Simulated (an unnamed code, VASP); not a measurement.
**ZnF2 (1T-ZnF2, 1 layer) in two plane-wave programs**

One calculation is typed for both programs; each brings its own data sets. How far apart do they land? Of the first pair: The structure shown is the start of the unnamed-code relaxation below; VASP solves that cell, so the two are compared at the walk's first step.

Program: the unnamed code. Level of theory: plane waves, with VASP 6.6.1 beside it; PBE. Results are calculated unless marked as measured.

### Step 1. Starting point

The cell holds 3 atoms: 2 F and 1 Zn. Its edges and angles: a = 2.439 Å, b = 2.439 Å, c = 17.075 Å, α = 90.0°, β = 90.0°, γ = 120.0°. Vacuum lies along c.

### Step 2. The unnamed code: relaxation, PBE

The unnamed code runs on its default PAW (the set named soft_2) files.

The two programs are compared at the cell with which this relaxation starts, whose forces are those of its first step.

input.yaml reads:

```yaml
crystal:
  lattice:
    - [2.438894, 0.0, 0.0]
    - [-1.219447, 2.1121441611, 0.0]
    - [0.0, 0.0, 17.0748651544]
  atoms:
    - { symbol: F, position: [0.6666666667, 0.3333333333, 0.4392421218] }
    - { symbol: Zn, position: [0.0, 0.0, 0.5] }
    - { symbol: F, position: [0.3333333333, 0.6666666667, 0.5607578782] }
kpoints:
  mp_grid: { grid: [12, 12, 1] }
hamiltonian:
  xc: pbe
scf:
  occupations: { method: fermi_dirac, width: 0.05 }
  convergence: { dr2_threshold: 1.0e-08 }
efield:
  axis: 3
  dipole_correction: true
  ramp_position: 0.97
  ramp_width: 0.04
relax:
  f_tol: 0.01
  cell: { fix: [c, alpha, beta] }
output:
  write_potential: true
  write_density: true
  volumetric_format: npy
```

Command:

```bash
dft run input.yaml --threads 2 --pin off --max-ram 4096MiB --backend cpu --events-out ev --progress --plain --runs-dir out
```

Numbers of over 12 decimals in the logs are rounded to 6 here.

Log:

```text
Warning: relax.cell: scf.convergence.dr2_threshold = 1e-8 eV is looser than the 3e-10 eV advised for a relaxation that steers and ends on the stress (1e-10 eV for each atom of the cell: 3). What an SCF threshold leaves in a stress goes as its square root, and in the free energy as the threshold itself, and one threshold admits the most on a small cell: [figures from the program's tests cut] Set scf.convergence.dr2_threshold to 3e-10 eV or tighter. The threshold is an SCF's pass mark: one that does not reach it within its budget of iterations ends unconverged, or closes short of it on a stop that the run arms, and scf.convergence.dr2_threshold's page says what that costs each kind of run
Engine: dft, aarch64-unknown-linux-gnu
Pseudopotentials: kind: paw
Pseudopotential: F, paw, valence charge 7, recommended cutoff 420 eV (normal), F.paw
Pseudopotential: Zn, paw, valence charge 12, recommended cutoff 420 eV (normal), Zn.paw
Functional definition: PBE
  parameter kappa = 0.804
  parameter beta = 0.066725
  exchange = pbe_x(kappa = kappa, mu = beta*pi^2/3)
  correlation = pbe_c(beta = beta)
Crystal: 3 atoms, lattice volume = 87.958 Å³
Basis set: ecut = 420 eV, 1659 PW (Γ), exchange–correlation on 36×36×240 points (8 copies of the dense FFT grid, shifted against one another)
Bands: 17, of which v1, the nominal top of the filled ones, is band 13 counted from 1 (12 counted from 0)
Symmetry: 6 space group operations
k-points: 19 of 144 (time reversal used)
Non-local potential: F, projectors of the file, l = 0: 2, l = 1: 2, l = 2: 1
Non-local potential: Zn, projectors of the file, l = 0: 2, l = 1: 2, l = 2: 3, l = 3: 1
PAW form: soft (Blöchl's): semilocal exchange-correlation on the pseudo side does not see the compensation charge
PAW one-centre angular grid: F, 110 points (default); XC on 64 Gauss nodes
PAW one-centre angular grid: Zn, 590 points (default); XC on 64 Gauss nodes
Initial density: superposition of atomic densities (neutral atoms: chi_scale 0, normalization atom), corrected by the library's trained network
Initial wavefunctions: pseudopotential atomic-orbital guess
Functional: x = pbe(κ = 0.804, μ = 0.219515), c = pbe(β = 0.066725)
SCF iter   1: F=—  HF=-4931.090944 eV  |F-HF|=—  |Δ(HF+E_count)|=         —  Δρ=3.04e-3  dr2=2.30e-2  ethr=1.77e-3  p=0.000 e·Å  D=2.87e-4 V/Å  ΔV_dip=-0.00 eV  dr2_dipole=1.09e-7  V_vac-E_F(+/−)=3.60/3.61 eV  ⟨swp⟩=8.7  Hψ=2292  notcnv=0
efield: sawtooth ramp at fractional position 0.9700 (set: `efield.ramp_position`, or a place that a band, a saddle search or an elastic batch's reference lends), width 0.0400; the density the first Hamiltonian is built on has a dipole p = 0.000 e·Å; the dipole correction subtracts the counter field D = 2.87e-4 V/Å, which shifts the + side's vacuum level by -0.00 eV against the − side's; the planar-averaged density in the ramp window peaks in size at 2.0e-5 e/Å³
preconditioner: auto → none  [insulator: Δε(μ)=5.880 eV  Ē_g=18.731 eV  σ=0.050 eV  W_gap=1.00  n_scr=12 (ndim 8)  ℏωp=20.2 eV  f_vac=0.730  D(μ)=0.00/eV (n_scr^D=0)  ε∞_Penn≈2.2]
SCF iter   2: F=—  HF=-4931.082236 eV  |F-HF|=—  |Δ(HF+E_count)|=   8.71e-3  Δρ=1.69e-3  dr2=2.11e-3  ethr=8.84e-5  p=-0.000 e·Å  D=-4.73e-5 V/Å  ΔV_dip=0.00 eV  dr2_dipole=4.25e-8  V_vac-E_F(+/−)=4.12/4.12 eV  ⟨swp⟩=3.2  Hψ=835  notcnv=0
SCF iter   3: F=—  HF=-4931.082256 eV  |F-HF|=—  |Δ(HF+E_count)|=   1.99e-5  Δρ=5.10e-4  dr2=3.55e-4  ethr=8.13e-6  p=0.000 e·Å  D=1.60e-4 V/Å  ΔV_dip=-0.00 eV  dr2_dipole=3.93e-8  V_vac-E_F(+/−)=4.23/4.24 eV  ⟨swp⟩=3.5  Hψ=784  notcnv=0
SCF iter   4: F=—  HF=-4931.082603 eV  |F-HF|=—  |Δ(HF+E_count)|=   3.47e-4  Δρ=4.22e-4  dr2=9.41e-5  ethr=1.37e-6  p=-0.000 e·Å  D=-6.31e-5 V/Å  ΔV_dip=0.00 eV  dr2_dipole=2.03e-8  V_vac-E_F(+/−)=4.35/4.35 eV  ⟨swp⟩=3.4  Hψ=799  notcnv=0
SCF iter   5: F=—  HF=-4931.082871 eV  |F-HF|=—  |Δ(HF+E_count)|=   2.68e-4  Δρ=2.59e-5  dr2=2.63e-7  ethr=3.62e-7  p=0.000 e·Å  D=4.70e-5 V/Å  ΔV_dip=-0.00 eV  dr2_dipole=4.05e-9  V_vac-E_F(+/−)=4.42/4.42 eV  ⟨swp⟩=3.8  Hψ=822  notcnv=0
SCF iter   6: F=—  HF=-4931.082870 eV  |F-HF|=—  |Δ(HF+E_count)|=   7.90e-7  Δρ=9.93e-6  dr2=7.64e-8  ethr=1.01e-9  p=-0.000 e·Å  D=-2.61e-5 V/Å  ΔV_dip=0.00 eV  dr2_dipole=3.47e-9  V_vac-E_F(+/−)=4.42/4.42 eV  ⟨swp⟩=3.3  Hψ=786  notcnv=0
SCF iter   7: F=—  HF=-4931.082870 eV  |F-HF|=—  |Δ(HF+E_count)|=   4.44e-7  Δρ=5.81e-6  dr2=3.14e-8  ethr=2.94e-10  p=0.000 e·Å  D=4.16e-5 V/Å  ΔV_dip=-0.00 eV  dr2_dipole=3.29e-9  V_vac-E_F(+/−)=4.42/4.42 eV  ⟨swp⟩=3.5  Hψ=755  notcnv=0
[...]
iter 1 solved again at ethr=9.69e-7 eV; its pass at ethr=3.10e-3 eV (dr2=2.52e-4 eV) is discarded
SCF iter   1: F=—  HF=-4936.892107 eV  |F-HF|=—  |Δ(HF+E_count)|=         —  Δρ=6.83e-5  dr2=1.92e-7  ethr=9.69e-7  p=0.000 e·Å  D=5.34e-6 V/Å  ΔV_dip=-0.00 eV  dr2_dipole=6.57e-12  V_vac-E_F(+/−)=6.71/6.71 eV  ⟨swp⟩=3.1  Hψ=2893  notcnv=0
efield: sawtooth ramp at fractional position 0.9700 (set: `efield.ramp_position`, or a place that a band, a saddle search or an elastic batch's reference lends), width 0.0400; the density the first Hamiltonian is built on has a dipole p = 0.000 e·Å; the dipole correction subtracts the counter field D = 5.34e-6 V/Å, which shifts the + side's vacuum level by -0.00 eV against the − side's; the planar-averaged density in the ramp window peaks in size at 6.0e-6 e/Å³
eigensolver tolerance schedule: the retry pair's looser diagonalisation over-reported the residual by 1307.81 of it (diagonalisation noise at 0.69 of the residual, at the tolerance the schedule requests for it); recorded, not acted on — ethr = c·dr2/N_el stays at c = 1.0e-1
preconditioner: auto → none  [insulator: Δε(μ)=4.542 eV  Ē_g=15.171 eV  σ=0.050 eV  W_gap=1.00  n_scr=10 (ndim 8)  ℏωp=15.5 eV  f_vac=0.742  D(μ)=0.00/eV (n_scr^D=0)  ε∞_Penn≈2.0]
SCF iter   2: F=—  HF=-4936.892578 eV  |F-HF|=—  |Δ(HF+E_count)|=   4.70e-4  Δρ=3.43e-5  dr2=7.34e-8  ethr=7.40e-10  p=0.000 e·Å  D=7.33e-6 V/Å  ΔV_dip=-0.00 eV  dr2_dipole=6.08e-12  V_vac-E_F(+/−)=6.71/6.71 eV  ⟨swp⟩=3.0  Hψ=813  notcnv=0
SCF iter   3: F=—  HF=-4936.892799 eV  |F-HF|=—  |Δ(HF+E_count)|=   2.21e-4  Δρ=1.38e-5  dr2=1.45e-8  ethr=2.82e-10  p=0.000 e·Å  D=5.02e-6 V/Å  ΔV_dip=-0.00 eV  dr2_dipole=9.40e-12  V_vac-E_F(+/−)=6.71/6.71 eV  ⟨swp⟩=2.7  Hψ=599  notcnv=0
iter 4 met the thresholds in force, and the SCF goes on: an eigenvalue changes by 4.39 meV, over its tolerance of 3.16 meV (output.eigenvalues, Limitations)
SCF iter   4: F=-4936.892882 eV  HF=-4936.892881 eV  |F-HF|=9.99e-7  |Δ(HF+E_count)|=   8.26e-5  Δρ=8.08e-7  dr2=3.48e-10  ethr=3.85e-11  p=0.000 e·Å  D=7.03e-6 V/Å  ΔV_dip=-0.00 eV  dr2_dipole=4.03e-12  V_vac-E_F(+/−)=6.71/6.71 eV  ⟨swp⟩=14.9  Hψ=2978  notcnv=0
iter 5 met the thresholds in force, and the SCF goes on: an eigenvalue changes by 6.20 meV, over its tolerance of 3.16 meV (output.eigenvalues, Limitations)
SCF iter   5: F=-4936.892882 eV  HF=-4936.892882 eV  |F-HF|=3.40e-7  |Δ(HF+E_count)|=   6.59e-7  Δρ=4.21e-7  dr2=1.45e-10  ethr=1.34e-12  p=0.000 e·Å  D=5.33e-6 V/Å  ΔV_dip=-0.00 eV  dr2_dipole=5.26e-12  V_vac-E_F(+/−)=6.71/6.71 eV  ⟨swp⟩=7.4  Hψ=2340  notcnv=0
Mixer restart at iter 5: flushing history
SCF iter   6: F=-4936.892882 eV  HF=-4936.892882 eV  |F-HF|=9.46e-10  |Δ(HF+E_count)|=   3.41e-7  Δρ=8.71e-7  dr2=9.41e-10  ethr=1.00e-12  p=0.000 e·Å  D=8.90e-6 V/Å  ΔV_dip=-0.00 eV  dr2_dipole=4.40e-11  V_vac-E_F(+/−)=6.71/6.71 eV  ⟨swp⟩=7.4  Hψ=2307  notcnv=0
SCF 18 converged in 6 iterations: F = -4936.892882 eV  dr2 = 9.41e-10
relax step  18: F+E_penalty+E_count = -4936.89288208 eV  Δ(F+E_penalty+E_count) = -4.855e-4 eV  max|allowed force component| = 2.180e-4 eV/Å  Δτ_max = 0.0000 Å  P = +0.002 GPa  Ω = 149.167 Å³  fix = [c, alpha, beta]  reactions: c -0.001 GPa  stress off target by 4.26e-3 GPa on what of the cell is left free  SCF on the basis re-selected at this cell (its energy is not comparable with the rows above)  (6 SCF iters)
basis re-selected at this cell: Δ(F+E_penalty+E_count) = -4.855e-4 eV, ΔP = +0.001 GPa vs the last step (what re-selecting the basis moved, of the pressure what is left beyond the Pulay correction that the steps carried, after the strain that the cell walked since its last selection, with what the two solves' SCF thresholds leave and, on support functions, any second-order correction that the steps lacked; it is no m [...]
WARN: The output density's exchange-correlation potential varies sharply where the density is thin. Do not read a vacuum level from v_tot or v_xc, or from such a field of the output density. On a cell that repeats whose density bears no net charge and no dipole along the vacuum's axis use v_es (v_loc + v_h of the components); under efield.dipole_correction with no amplitude use v_es + v_field, which holds any externa [...]
SCF converged after 6 iterations
an eigenvalue changed by more than its tolerance at an iteration that met the thresholds in force, so the SCF went on 2 times, its first undamped step at iteration 5: the last check found none over its tolerance
Free energy (F): -4936.892882 eV
Harris-Foulkes:  -4936.892882 eV  (|F-HF|=9.46e-10)
Internal energy: -4936.892882 eV  (E = F + TS)
E sigma→0 (E₀):  -4936.892882 eV
Fermi energy:    -3.843086 eV
Dipole field:    D = -0.000001 V/Å  (p = -0.000001 e·Å, saw-weighted, corrected)
Work function:   Φ+ = 6.7061 eV   Φ− = 6.7060 eV
Levels:          The Fermi level and band energies are counted from a zero that moves with the ramp; work functions are not
--- Per-component energies (eV) ---
  E_band       = -295.859962
  E_kinetic    = 542.284947
  E_local      = -16531.761014  (includes V_loc(G=0)·N_el)
  E_nonlocal   = 771.074062
  E_hartree    = 7860.124298
  E_xc         = -293.967309
  E_vxc        = -252.975768  (∫ρ·V_xc dr)
  E_paw        = -2238.090044  (= ΣΔE_a)
  E_vpaw       = -544.734786  (= ΣTr[D̂ρ^β])
  E_aug_tail   = 0.003720  (compensation charges beyond the density's cutoff)
  E_efield     = 0.000000  (sawtooth field / dipole correction)
  E_vefield    = 0.000006  (∫n·V_field dr)
  E_ewald      = 4953.438458
  E_smearing   = -0.000000  (= −TS)
  E_closure    = 0.000000  (closes the sum)
  Σ components = -4936.892882   (vs F -4936.892882, Δ=0.00e0)
--- Forces (eV/Å), atoms counted from 1 ---
  atom   1  F      0.00000000     0.00000000     0.00021429
  atom   2  Zn     0.00000000     0.00000000    -0.00004133
  atom   3  F      0.00000000     0.00000000    -0.00018416
  max |Σ_I F_I| component: 1.12e-5 eV/Å
--- Stress (GPa, compression-positive) ---
        0.004255       0.000000       0.000000
        0.000000       0.004255      -0.000000
        0.000000      -0.000000      -0.001167
  P = ⅓ Tr σ = 0.0024 GPa (0.024 kbar)
--- Band table (eV; the first three rows and the last of 19) ---
  k-point 0: bands = [... 9 lower, -7.6463, -7.3485, -6.1914, -6.1914, -1.6494, 1.6266, 2.6905, 3.4566]
  k-point 1: bands = [... 9 lower, -7.5823, -7.3003, -6.3058, -6.2098, -1.4068, 1.7960, 2.8206, 3.6148]
  k-point 2: bands = [... 9 lower, -7.6097, -7.1975, -6.5814, -6.2461, -0.7617, 2.2644, 3.2073, 4.0747]
  k-point 18: bands = [... 9 lower, -8.0827, -8.0827, -6.5080, -6.5080, 2.7084, 6.2369, 6.2370, 6.2397]
--- Relaxed structure (14 steps of the walk, 14 accepted, 4 SCFs on fresh bases) ---
  F+E_penalty+E_count = -4936.89288208 eV   max|allowed force component| = 2.180e-4 eV/Å   (the final SCF, on the basis selected at the relaxed cell)
  cell:  # Å, volume = 149.1666 Å³
    - [3.176083, 2.7281473948117442e-17, 0]
    - [-1.588042, 2.750569, 0]
    - [0, 0, 17.0748651544]
  atoms:
    - { symbol: F, position: [0.666667, 0.333333, 0.442689] }
    - { symbol: Zn, position: [0, 0, 0.500000] }
    - { symbol: F, position: [0.333333, 0.666667, 0.557311] }
```

The job ended after 36 s (2 threads of Arm Neoverse V2, shared host; peak memory 0.38 GiB).

In the SCF lines HF is the Harris–Foulkes energy and dr2 the Hartree energy of the density residual, in eV; the loop may stop once dr2 is under the threshold and the program's other checks hold. Hψ counts applications of the Hamiltonian.

### Step 3. VASP: single point, PBE, start cell, pair 1

The same cell, functional, mesh and smearing now go to VASP, with its own data sets.

Lines of VASP's logs that name or quote its potential files are left out.

INCAR reads:

```
SYSTEM = ZnF2
PREC = Accurate
ENCUT = 520
EDIFF = 1E-06
NELM = 120
ISMEAR = -1
SIGMA = 0.05
LREAL = .FALSE.
ALGO = Normal
GGA = PE
NBANDS = 19
LORBIT = 11
LWAVE = .FALSE.
LCHARG = .FALSE.
ISIF = 2
LDIPOL = .TRUE.
IDIPOL = 3
DIPOL = 0.5 0.5 0.5
LVHAR = .TRUE.
LASPH = .TRUE.
GGA_COMPAT = .FALSE.
EFERMI = MIDGAP
NELMDL = -8
```

POSCAR reads:

```
ZnF2
1.0
    2.4388940000      0.0000000000      0.0000000000
   -1.2194470000      2.1121440000      0.0000000000
    0.0000000000      0.0000000000     17.0748650000
F Zn
2 1
Direct
    0.6666666667      0.3333333333      0.4392421258
    0.3333333333      0.6666666667      0.5607578742
    0.0000000000      0.0000000000      0.5000000293
```

KPOINTS reads:

```
Automatic mesh
0
Gamma
12 12 1
0 0 0
```

The projector-augmented-wave data sets are F and Zn (PBE family, release 64).

Command:

```bash
mpirun -np 1 vasp_std
```

Log:

```text
[banner, memory and clock lines left out]
running    1 mpi-ranks, on    1 nodes
 distrk:  each k-point on    1 cores,    1 groups
 distr:  one band on    1 cores,    1 groups

 POSCAR found type information on POSCAR F Zn
 POSCAR found :  2 types and       3 ions
 LDA part: xc-table for (Slater+PW92), standard interpolation
 POSCAR, INCAR and KPOINTS ok, starting setup
 FFT: planning ... GRIDC
 FFT: planning ... GRID_SOFT
 FFT: planning ... GRID
 WAVECAR not read
 entering main loop
       N       E                     dE             d eps       ncg     rms          rms(c)
DAV:   1     0.267719241379E+03    0.26772E+03   -0.13451E+04   725   0.138E+03
DAV:   2     0.169363801921E+02   -0.25078E+03   -0.23765E+03   873   0.360E+02
DAV:   3    -0.655656800844E+01   -0.23493E+02   -0.23437E+02   889   0.132E+02
DAV:   4    -0.687438450484E+01   -0.31782E+00   -0.31772E+00   869   0.169E+01
DAV:   5    -0.687702039083E+01   -0.26359E-02   -0.26357E-02   839   0.135E+00
DAV:   6    -0.687705993316E+01   -0.39542E-04   -0.39541E-04   916   0.158E-01
DAV:   7    -0.687706065694E+01   -0.72378E-06   -0.72374E-06   837   0.178E-02
DAV:   8    -0.687706067119E+01   -0.14248E-07   -0.14200E-07   706   0.252E-03    0.306E+01
DAV:   9    -0.529510231506E+01    0.15820E+01   -0.40812E+00  1146   0.345E+01    0.205E+01
DAV:  10    -0.534835425734E+01   -0.53252E-01   -0.17683E+00   832   0.124E+01    0.240E+00
DAV:  11    -0.528076826516E+01    0.67586E-01   -0.29734E-01   813   0.493E+00    0.401E-01
DAV:  12    -0.528140565242E+01   -0.63739E-03   -0.15363E-02   831   0.363E+00    0.982E-02
DAV:  13    -0.528155442717E+01   -0.14877E-03   -0.23891E-03   814   0.806E-01    0.565E-02
DAV:  14    -0.528160286833E+01   -0.48441E-04   -0.20166E-04   793   0.146E-01    0.695E-03
DAV:  15    -0.528161233776E+01   -0.94694E-05   -0.53545E-06   948   0.364E-02    0.234E-03
DAV:  16    -0.528163002238E+01   -0.17685E-04   -0.11163E-06   691   0.107E-02    0.856E-04
DAV:  17    -0.528164240709E+01   -0.12385E-04   -0.28772E-07   683   0.172E-02    0.104E-03
DAV:  18    -0.528165730700E+01   -0.14900E-04   -0.37975E-07   680   0.146E-02    0.104E-03
DAV:  19    -0.528165823109E+01   -0.92409E-06   -0.73570E-08   672   0.860E-03
   1 F= -.52816582E+01 E0= -.52816582E+01  d E =0.000000E+00
```

(Continued in part 2 of 2.)

[Lines on the potential files, build, host, timing and source positions are cut from VASP's logs without a mark.]

[Logs are printed without paths, hosts, clocks, repeated set-up lines and the standing remarks that a program may print on its own settings, such as how far it seeks lower states.]

[Hosts, paths, dates, database ids (printed as entryN), source tags and the programs' standing remarks are cut or masked in the printed files.]

[VASP runs that did not converge can be left out without a line of their own.]
